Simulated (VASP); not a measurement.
Calculation: RPBE GGA, VASP's PBE PAW potentials (set 64) (plane waves; VASP).

VASP input:

KPOINTS:
```
Automatic mesh
0
Gamma
10 10 10
0 0 0
```

**INCAR**
```
NELM = 100   # most electronic steps
ENCUT = 520   # plane-wave cut-off (eV)
ALGO = Normal   # blocked Davidson
SYSTEM = GaSb
SIGMA = 0.1
LMAXMIX = 4
PREC = Accurate
ISIF = 2
LASPH = .TRUE.
LWAVE = .FALSE.
LREAL = .FALSE.   # projection in real space or not
GGA = RP   # RPBE
EDIFF = 1E-7   # SCF stop (eV)
ISMEAR = 1
LCHARG = .FALSE.
```

File POSCAR:
```
GaSb
1
    0.0000000000     3.1440068315     3.1440068315
    3.1440068315     0.0000000000     3.1440068315
    3.1440068315     3.1440068315     0.0000000000
Ga Sb
1 1
Direct
  0.0000000000   0.0000000000   0.0000000000
  0.2500000000   0.2500000000   0.2500000000
```

POTCAR, in this order: Ga_d Sb (PBE.64 set). Program: vasp_std.

Output of the run:

**OSZICAR**
```
       N       E                     dE             d eps       ncg     rms          rms(c)
DAV:   1     0.765975541753E+02    0.76598E+02   -0.88036E+03  1238   0.167E+03
DAV:   2    -0.937309368329E+00   -0.77535E+02   -0.75135E+02  1332   0.305E+02
DAV:   3    -0.661373842612E+01   -0.56764E+01   -0.56385E+01  1552   0.719E+01
DAV:   4    -0.671635788586E+01   -0.10262E+00   -0.10256E+00  1422   0.107E+01
DAV:   5    -0.671944063770E+01   -0.30828E-02   -0.30827E-02  1609   0.164E+00    0.295E+00
DAV:   6    -0.670364398766E+01    0.15797E-01   -0.64580E-02  1691   0.422E+00    0.179E+00
DAV:   7    -0.670741441695E+01   -0.37704E-02   -0.35635E-02  1440   0.180E+00    0.345E-01
DAV:   8    -0.671030053307E+01   -0.28861E-02   -0.60220E-03  1366   0.956E-01    0.649E-02
DAV:   9    -0.671141469261E+01   -0.11142E-02   -0.16308E-03  1412   0.313E-01    0.351E-02
DAV:  10    -0.671160625277E+01   -0.19156E-03   -0.27103E-04  1357   0.953E-02    0.935E-03
DAV:  11    -0.671164769852E+01   -0.41446E-04   -0.94915E-05  1420   0.747E-02    0.382E-03
DAV:  12    -0.671165164095E+01   -0.39424E-05   -0.87883E-06  1292   0.202E-02    0.886E-04
DAV:  13    -0.671165151012E+01    0.13083E-06   -0.18160E-07  1341   0.376E-03    0.313E-04
DAV:  14    -0.671165160029E+01   -0.90175E-07   -0.91839E-08  1167   0.193E-03
   1 F= -.67116516E+01 E0= -.67117310E+01  d E =0.238091E-03
```

OUTCAR:
```
------------------------ aborting loop because EDIFF is reached ----------------------------------------
  FORCE on cell =-STRESS in cart. coord.  units (eV):
  Direction    XX          YY          ZZ          XY          YZ          ZX
  --------------------------------------------------------------------------------------
  Total       -0.0100548     -0.0100548     -0.0100548     -0.0000000      0.0000000      0.0000000
  in kB       -0.2591813     -0.2591813     -0.2591813     -0.0000000      0.0000000      0.0000000
  external PRESSURE =      -0.2591813 kB  Pullay stress =       0.0000000 kB
  volume of cell :       62.16
      direct lattice vectors                 reciprocal lattice vectors
     0.000000000  3.144006832  3.144006832    -0.159032733  0.159032733  0.159032733
     3.144006832  0.000000000  3.144006832     0.159032733 -0.159032733  0.159032733
     3.144006832  3.144006832  0.000000000     0.159032733  0.159032733 -0.159032733
  FREE ENERGIE OF THE ION-ELECTRON SYSTEM (eV)
  ---------------------------------------------------
  free  energy   TOTEN  =        -6.7116516003 eV

  energy  without entropy=       -6.7118896911  energy(sigma->0) =       -6.71173096
```
(Selected blocks of OUTCAR.)

**OUTCAR**
```
 val. band max:        4.0290540835   @ k =   0.1000   0.0000   0.0000

 cond. band min:       4.1766589163   @ k =   0.0000   0.0000   0.0000


 Fermi energy:         4.1620651795

 k-point     1 :       0.0000    0.0000    0.0000
  band No.  band energies     occupation
      1     -10.7196      2.00000
      2     -10.7196      2.00000
      3     -10.7196      2.00000
      4     -10.6816      2.00000
      5     -10.6816      2.00000
      6      -6.7231      2.00000
      7       3.7429      2.00000
      8       4.1767      0.75589
      9       4.1767      0.75585
     10       4.1767      0.75585
     11       6.9888      0.00000
     12       6.9888      0.00000
     13       6.9888      0.00000

 k-point     2 :       0.1000    0.0000    0.0000
  band No.  band energies     occupation
      1     -10.7214      2.00000
      2     -10.7187      2.00000
      3     -10.7187      2.00000
      4     -10.6817      2.00000
      5     -10.6817      2.00000
      6      -6.6308      2.00000
      7       2.4993      2.00000
      8       4.0291      2.06796
      9       4.0291      2.06796
     10       4.9007     -0.00000
     11       7.1974      0.00000
     12       7.1974      0.00000
     13       7.3102      0.00000

 k-point     3 :       0.2000    0.0000    0.0000
  band No.  band energies     occupation
      1     -10.7262      2.00000
      2     -10.7165      2.00000
      3     -10.7165      2.00000
      4     -10.6818      2.00000
      5     -10.6818      2.00000
      6      -6.3631      2.00000
      7       1.0103      2.00000
      8       3.7179      2.00000
      9       3.7179      2.00000
     10       4.9668     -0.00000
     11       7.6141      0.00000
     12       7.6141      0.00000
     13       8.4051      0.00000

 k-point     4 :       0.3000    0.0000    0.0000
  band No.  band energies     occupation
      1     -10.7321      2.00000
      2     -10.7141      2.00000
      3     -10.7141      2.00000
...
```

Unless said otherwise, spin-orbit coupling is left out, though it shifts the bands of the heavy elements here.

The compound is GaSb in the zinc blende structure. It was relaxed first, which changed the volume by +10 % from the starting cell.

RPBE closes the gap here, though real GaSb is a semiconductor: the threefold level at Γ (bands 8 to 10) is partly filled, and band 7 lies below it. The "val. band max" and "cond. band min" lines come from sorting the levels of the k-mesh by filling, so their difference is not a band gap.
